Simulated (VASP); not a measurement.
# GeCl2 (P6_3/mmc) in VASP: reference runs

Aim: a first look at GeCl2 with PBE, on the cell as given and on a disturbed one.

Everything below comes from runs of VASP 6.6.1. Logs are shortened: lines on timing, memory, paths and dates and some standing lists are left out, and cuts for length are marked.

## 1. The structure

It takes space group P6_3/mmc (No. 194, hexagonal). Conventional cell: a = 3.882 Å, b = 3.882 Å, c = 13.211 Å, α = 90.00°, β = 90.00°, γ = 120.00°. Ge (site symmetry -3m) is surrounded by 6 Cl at 2.69 Å. Cl (site symmetry 3m) is surrounded by 3 Ge at 2.69 Å.

The cell was built by a generator and needn't be a form met in nature.

## 2. Single point, PBE

Contents of INCAR:

```
SYSTEM = GeCl2
PREC = Accurate ; ENCUT = 520
EDIFF = 1E-7 ; ISMEAR = -1
SIGMA = 0.05 ; LREAL = .FALSE.
LASPH = .TRUE. ; NELM = 100
ALGO = Normal ; ISIF = 2
LWAVE = .FALSE. ; LCHARG = .FALSE.
GGA = PE ; NBANDS = 37
```

Contents of KPOINTS:

```
Automatic mesh
0
G
  8 8 2
  0 0 0
```

Contents of POSCAR:

```
GeCl2
1.0
    3.8819900000      0.0000000000      0.0000000000
   -1.9410000000      3.3619000000      0.0000000000
    0.0000000000      0.0000000000     13.2113800000
Ge Cl
2 4
Direct
    0.0000000000      0.0000000000      0.0000000000
    0.0000000000      0.0000000000      0.5000000000
    0.6666700000      0.3333300000      0.1128800000
    0.3333300000      0.6666700000      0.8871200000
    0.6666700000      0.3333300000      0.3871200000
    0.3333300000      0.6666700000      0.6128800000
```

Potentials or basis: VASP PAW PBE potentials, release 64 (Ge_d, Cl).

Started as:

```console
$ cat potpaw_PBE.64/Ge_d/POTCAR potpaw_PBE.64/Cl/POTCAR > POTCAR
$ mpirun -np 1 vasp_std > vasp.out
```

OUTCAR:

```text
SYSTEM = GeCl2
   PREC = Accurate
   ENCUT = 520
   EDIFF = 1E-7
   ISMEAR = -1
   LREAL = .FALSE.
   LASPH = .TRUE.
   NELM = 100
   ISIF = 2
   GGA = PE

 ion  position               nearest neighbor table
   1  0.000  0.000  0.000-   3 2.69   4 2.69   3 2.69   4 2.69   3 2.69   4 2.69
   2  0.000  0.000  0.500-   5 2.69   6 2.69   5 2.69   6 2.69   5 2.69   6 2.69
   3  0.667  0.333  0.113-   1 2.69   1 2.69   1 2.69
   4  0.333  0.667  0.887-   1 2.69   1 2.69   1 2.69
   5  0.667  0.333  0.387-   2 2.69   2 2.69   2 2.69
   6  0.333  0.667  0.613-   2 2.69   2 2.69   2 2.69

  LATTYP: Found a hexagonal cell.
 ALAT       =     3.8819900000
 C/A-ratio  =     3.4032493644

  Lattice vectors:

 A1 = (   3.8819900000,   0.0000000000,   0.0000000000)
 A2 = (  -1.9410000000,   3.3619000000,   0.0000000000)
 A3 = (   0.0000000000,   0.0000000000,  13.2113800000)

Analysis of symmetry for initial positions (statically):
=====================================================================
 Subroutine PRICEL returns:
 Original cell was already a primitive cell.

 Routine SETGRP: Setting up the symmetry group for a
 hexagonal supercell.

 Subroutine GETGRP returns: Found  8 space group operations
 (whereof  4 operations were pure point group operations)
 out of a pool of 24 trial point group operations.

The static configuration has the point symmetry C_2h.
 The point group associated with its full space group is D_2h.

Analysis of symmetry for dynamics (positions and initial velocities):
=====================================================================
 Subroutine PRICEL returns:
 Original cell was already a primitive cell.

 Routine SETGRP: Setting up the symmetry group for a
 hexagonal supercell.

 Subroutine GETGRP returns: Found  8 space group operations
 (whereof  4 operations were pure point group operations)
 out of a pool of 24 trial point group operations.

The dynamic configuration has the point symmetry C_2h.
 The point group associated with its full space group is D_2h.

 Subroutine INISYM returns: Found  8 space group operations
 (whereof  4 operations are pure point group operations),
 and found     1 'primitive' translations

----------------------------------------------------------------------------------------

                                     Primitive cell

  volume of cell :     172.4199

  direct lattice vectors                    reciprocal lattice vectors
     3.881990000  0.000000000  0.000000000     0.257599839  0.148725806  0.000000000
    -1.941000000  3.361900000  0.000000000     0.000000000  0.297450846  0.000000000
     0.000000000  0.000000000 13.211380000     0.000000000  0.000000000  0.075692320

  length of vectors
     3.881990000  3.881990805 13.211380000     0.297450908  0.297450846  0.075692320

  position of ions in fractional coordinates (direct lattice)
     0.000000000  0.000000000  0.000000000
     0.000000000  0.000000000  0.500000000
     0.666670000  0.333330000  0.112880000
     0.333330000  0.666670000  0.887120000
     0.666670000  0.333330000  0.387120000
     0.333330000  0.666670000  0.612880000

  ion indices of the primitive-cell ions
   primitive index   ion index
                 1           1
                 2           2
                 3           3
                 4           4
                 5           5
                 6           6

----------------------------------------------------------------------------------------

 KPOINTS: Automatic mesh

Automatic generation of k-mesh.
 Grid dimensions read from file:
 generate k-points for:    8    8    2

 Generating k-lattice:

  Cartesian coordinates                     Fractional coordinates (reciprocal lattice)
     0.032199980  0.018590726  0.000000000     0.125000000  0.000000000  0.000000000
     0.000000000  0.037181356  0.000000000     0.000000000  0.125000000  0.000000000
     0.000000000  0.000000000  0.037846160     0.000000000  0.000000000  0.500000000

  Length of vectors
     0.037181363  0.037181356  0.037846160

  Shift w.r.t. Gamma in fractional coordinates (k-lattice)
     0.000000000  0.000000000  0.000000000

 Subroutine IBZKPT returns following result:
 ===========================================

 Found     42 irreducible k-points:

 Following reciprocal coordinates:
            Coordinates               Weight
  0.000000  0.000000  0.000000      1.000000
  0.125000  0.000000  0.000000      4.000000
 -0.125000  0.125000  0.000000      2.000000
  0.250000  0.000000  0.000000      4.000000
 -0.250000  0.250000  0.000000      2.000000
  0.375000  0.000000  0.000000      4.000000
[... 16 lines left out ...]
  0.125000  0.000000  0.500000      4.000000
 -0.125000  0.125000  0.500000      2.000000
 [... further k-points ...]
   k-points           NKPTS =     42   k-points in BZ     NKDIM =     42   number of bands    NBANDS=     37
   number of dos      NEDOS =    301   number of ions     NIONS =      6
   total plane-waves  NPLWV =  88200
   dimension x,y,z NGX =    30 NGY =   30 NGZ =   98
   dimension x,y,z NGXF=    60 NGYF=   60 NGZF=  196
   ions per type =               2   4
   NGX,Y,Z   is equivalent  to a cutoff of  12.85, 12.85, 12.33 a.u.
   NGXF,Y,Z  is equivalent  to a cutoff of  25.69, 25.69, 24.66 a.u.
 SYSTEM =  GeCl2
   PREC   = accura    normal or accurate (medium, high low for compatibility)
   ISTART =      0    job   : 0-new  1-cont  2-samecut
   ICHARG =      2    charge: 1-file 2-atom 10-const
   ISPIN  =      1    spin polarized calculation?
   LNONCOLLINEAR =      F non collinear calculations
   LSORBIT =      F    spin-orbit coupling
   LASPH  =      T    aspherical Exc in radial PAW
   ENCUT  =  520.0 eV  38.22 Ry    6.18 a.u.   7.22  7.22 24.56*2*pi/ulx,y,z
   NELM   =    100;   NELMIN=  2; NELMDL= -5     # of ELM steps
   EDIFF  = 0.1E-06   stopping-criterion for ELM
   LREAL  =      F    real-space projection
   EDIFFG = 0.1E-05   stopping-criterion for IOM
   NSW    =      0    number of steps for IOM
   IBRION =     -1    ionic relax: 0-MD 1-quasi-New 2-CG
   NFREE  =      0    steps in history (QN), initial steepest desc. (CG)
   ISIF   =      2    stress and relaxation
   ISYM   =      2    0-nonsym 1-usesym 2-fastsym
   POTIM  = 0.5000    time-step for ionic-motion
   TEBEG  =    0.0;   TEEND  =   0.0 temperature during run
   PSTRESS=    0.0 pullay stress
   NELECT =      56.0000    total number of electrons
   NUPDOWN=      -1.0000    fix difference up-down
   EMIN   =  10.00;   EMAX   =-10.00  energy-range for DOS
   EFERMI =   0.00;   METHOD = LEGACY
   ISMEAR =    -1;   SIGMA  =   0.05  broadening in eV -4-tet -1-fermi 0-gaus
   EFERMI_NEDOS =   21; number of points for ismear=-14 and -15
   IALGO  =     38    algorithm
   IMIX   =      4    mixing-type and parameters
     AMIX     =   0.40;   BMIX     =  1.00
     AMIX_MAG =   1.60;   BMIX_MAG =  1.00
  volume/ion in A,a.u.               =      28.74       193.92
  Fermi-wavevector in a.u.,A,eV,Ry     =   1.125317  2.126542 17.229592  1.266339
  Thomas-Fermi vector in A             =   2.261994
   LORBIT       =      0    0 simple, 1 ext, 2 COOP (PROOUT), +10 PAW based schemes
   GGA     = PE    functional components
   LHFCALC =     F    Hartree Fock is set to
   AEXX    =    0.0000 exact exchange contribution
   IVDW    =     0    specifies the selected vdW correction
   LEPSILON=     F    determine dielectric tensor
   LRPA    =     F    only Hartree local field effects (RPA)
 non-spin polarized calculation
  energy-cutoff  :      520.00
  volume of cell :      172.42
 maximum number of plane-waves:      4665
 NGX is ok and might be reduce to    30
   NGX = 15   NGY = 15   NGZ = 49

 number of electron      55.9999972 magnetization

 Free energy of the ion-electron system (eV)
  ---------------------------------------------------
  ext. energy  EPLUGINS =         0.00000000
  ---------------------------------------------------
  free energy    TOTEN  =       -20.93788783 eV

  energy without entropy =      -20.93788783  energy(sigma->0) =      -20.93788783

 E-fermi :   1.6535     XC(G=0):  -7.9657

 val. band max:        0.4504536210   @ k =  -0.1250   0.2500   0.0000
 cond. band min:       3.0218302585   @ k =   0.0000   0.0000   0.0000
 fundamental gap:      2.5713766375
 Fermi energy:         1.6534747892

 k-point     1 :       0.0000    0.0000    0.0000
  band No.  band energies     occupation
      1     -23.4255      2.00000
      2     -23.4255      2.00000
      3     -23.4232      2.00000
      4     -23.4232      2.00000
      5     -23.4232      2.00000
      6     -23.4232      2.00000
[... 29 lines left out ...]
     36       8.6351      0.00000
     37       9.6861      0.00000

 k-point     2 :       0.1250    0.0000    0.0000
  band No.  band energies     occupation
      1     -23.4251      2.00000
      2     -23.4251      2.00000
      3     -23.4241      2.00000
      4     -23.4241      2.00000
      5     -23.4227      2.00000
      6     -23.4227      2.00000
[... 29 lines left out ...]
     36       8.4100      0.00000
     37       9.3062      0.00000

 k-point     3 :      -0.1250    0.1250    0.0000
  band No.  band energies     occupation
      1     -23.4251      2.00000
      2     -23.4251      2.00000
      3     -23.4241      2.00000
      4     -23.4241      2.00000
      5     -23.4227      2.00000
      6     -23.4227      2.00000
[... 29 lines left out ...]
     36       8.4100      0.00000
     37       9.2840      0.00000

 k-point     4 :       0.2500    0.0000    0.0000
  band No.  band energies     occupation
      1     -23.4271      2.00000
      2     -23.4271      2.00000
      3     -23.4237      2.00000
      4     -23.4237      2.00000
      5     -23.4225      2.00000
      6     -23.4225      2.00000
[... 29 lines left out ...]
     36       8.2215      0.00000
     37       8.4812      0.00000
[... 683 lines left out ...]
      1     -23.4255      2.00000
      2     -23.4255      2.00000
      3     -23.4232      2.00000
      4     -23.4232      2.00000
      5     -23.4232      2.00000
      6     -23.4232      2.00000
[... 29 lines left out ...]
     36       8.1690      0.00000
     37       9.8815      0.00000

 k-point    23 :       0.1250    0.0000    0.5000
  band No.  band energies     occupation
      1     -23.4251      2.00000
      2     -23.4251      2.00000
      3     -23.4241      2.00000
      4     -23.4241      2.00000
      5     -23.4227      2.00000
      6     -23.4227      2.00000
[... 29 lines left out ...]
     36       8.3276      0.00000
     37       9.3252      0.00000

 k-point    24 :      -0.1250    0.1250    0.5000
  band No.  band energies     occupation
      1     -23.4251      2.00000
      2     -23.4251      2.00000
      3     -23.4240      2.00000
      4     -23.4240      2.00000
      5     -23.4227      2.00000
      6     -23.4227      2.00000
[... 29 lines left out ...]
     36       8.3276      0.00000
     37       9.3251      0.00000

 [... further k-points ...]
[... 5 lines left out ...]
  --------------------------------------------------------------------------------------
  -------------------------------------------------------------------------------------
  Total        0.9029648      0.9027804      0.7986704     -0.0001601      0.0000000      0.0000000
  in kB        8.3906189      8.3889054      7.4214847     -0.0014880      0.0000000      0.0000000
  external PRESSURE =       8.0670030 kB  Pullay stress =       0.0000000 kB

 VOLUME and BASIS-vectors are now :
 -----------------------------------------------------------------------------
  energy-cutoff  :      520.00
  volume of cell :      172.42
      direct lattice vectors                 reciprocal lattice vectors
     3.881990000  0.000000000  0.000000000     0.257599839  0.148725806  0.000000000
    -1.941000000  3.361900000  0.000000000     0.000000000  0.297450846  0.000000000
     0.000000000  0.000000000 13.211380000     0.000000000  0.000000000  0.075692320

 POSITION                                       TOTAL-FORCE (eV/Angst)
 -----------------------------------------------------------------------------------
      0.00000      0.00000      0.00000         0.000000     -0.000000     -0.000000
      0.00000      0.00000      6.60569         0.000000     -0.000000     -0.000000
      1.94101      1.12062      1.49130        -0.000057      0.000033     -0.009244
     -0.00002      2.24128     11.72008         0.000057     -0.000033      0.009244
      1.94101      1.12062      5.11439        -0.000057      0.000033      0.009244
     -0.00002      2.24128      8.09699         0.000057     -0.000033     -0.009244
 -----------------------------------------------------------------------------------
    total drift:                               -0.000000      0.000000      0.000000

  FREE ENERGIE OF THE ION-ELECTRON SYSTEM (eV)
  ---------------------------------------------------
  free  energy   TOTEN  =       -20.9378878344 eV

  energy  without entropy=      -20.9378878344  energy(sigma->0) =      -20.93788783
```

Wall time 3.6 min (1 thread of Intel Xeon Platinum 8488C (Sapphire Rapids), shared host); peak memory 0.39 GiB.

What came out:

* Free energy: -20.9379 eV
* Pressure: 0.8 GPa
* Largest force: 0.009 eV/Å
* Band gap on the k mesh: 2.57 eV, indirect (least direct gap 2.88 eV)

Forces on the atoms (eV/Å):
```
Ge   0.000  0.000  0.000
Ge   0.000  0.000  0.000
Cl   0.000  0.000 -0.009
Cl   0.000  0.000  0.009
Cl   0.000  0.000  0.009
Cl   0.000  0.000 -0.009
```

Caveat: this functional lacks dispersion, which binds the layers, so the pressure and a relaxed spacing across them are unreliable. A k mesh can miss the band edges.

## 3. Single point, PBE (atoms moved at random, drawn with an rms of 0.05 Å)

Contents of INCAR:

```
PREC = Accurate
ENCUT = 520
EDIFF = 1E-7
ISMEAR = -1
SIGMA = 0.05
LREAL = False
LASPH = True
NELM = 100
ALGO = Normal
ISIF = 2
LWAVE = False
LCHARG = False
GGA = PE
NBANDS = 37
```

Contents of KPOINTS:

```
regular mesh
0
Gamma
  8 8 2
```

Contents of POSCAR:

```
GeCl2
1.0
    3.8819900000      0.0000000000      0.0000000000
   -1.9410000000      3.3619000000      0.0000000000
    0.0000000000      0.0000000000     13.2113800000
Ge Cl
2 4
Direct
    0.0023380000      0.0005410000      0.0009390000
    0.0117130000      0.0042100000      0.5021060000
    0.6634620000      0.3270620000      0.1132570000
    0.3275990000      0.6786460000      0.8899830000
    0.6733860000      0.3440950000      0.3871170000
    0.3382940000      0.6721170000      0.6111260000
```

Potentials or basis: VASP PAW PBE potentials, release 64 (Ge_d, Cl).

Started as:

```console
$ cat potpaw_PBE.64/Ge_d/POTCAR potpaw_PBE.64/Cl/POTCAR > POTCAR
$ mpirun -np 1 vasp_std > vasp.out
```

Run time: 6.3 min. Hardware: 1 thread of Intel Xeon Platinum 8488C (Sapphire Rapids), shared host; peak memory 0.48 GiB.

The run converged. Its results:

```
Free energy            : -20.9242 eV
Pressure               : 1.1 GPa
Largest force          : 0.320 eV/Å
Band gap on the k mesh : 2.55 eV, indirect (least direct gap 2.89 eV)
```

Forces in eV/Å, atoms in the order of the input:
```
Ge  -0.008  0.005  0.104
Ge  -0.007  0.000 -0.320
Cl  -0.073  0.092  0.027
Cl   0.080 -0.097 -0.144
Cl   0.004 -0.025  0.111
Cl   0.004  0.025  0.223
```

Stress tensor (GPa, compression positive):
```
 1.25 -0.11 -0.21
-0.11  1.05  0.34
-0.21  0.34  1.09
```

Levels at points of the mesh, in eV from the valence-band top:
```
           k point  band 24  band 25  band 26  band 27  band 28  band 29  band 30  band 31  band 32  band 33
(0.00, 0.00, 0.00)    -1.72    -1.64    -1.49    -0.93    -0.34     2.55     2.69     3.96     4.03     4.07
(0.50, 0.00, 0.00)    -1.83    -1.76    -1.56    -0.69    -0.50     3.45     3.77     4.78     4.89     4.94
(0.00, 0.50, 0.00)    -1.84    -1.76    -1.57    -0.70    -0.51     3.45     3.77     4.77     4.88     4.91
(0.50, 0.50, 0.00)    -1.83    -1.76    -1.54    -0.68    -0.48     3.48     3.80     4.76     4.87     4.98
(0.00, 0.00, 0.50)    -1.77    -1.72    -1.64    -0.59    -0.53     2.61     2.62     3.97     4.03     4.07
(0.50, 0.00, 0.50)    -1.81    -1.78    -1.75    -0.61    -0.59     3.60     3.62     4.81     4.87     5.08
(0.00, 0.50, 0.50)    -1.82    -1.78    -1.75    -0.62    -0.59     3.60     3.63     4.81     4.86     5.01
(0.50, 0.50, 0.50)    -1.80    -1.78    -1.74    -0.61    -0.55     3.62     3.67     4.81     4.82     5.08
```
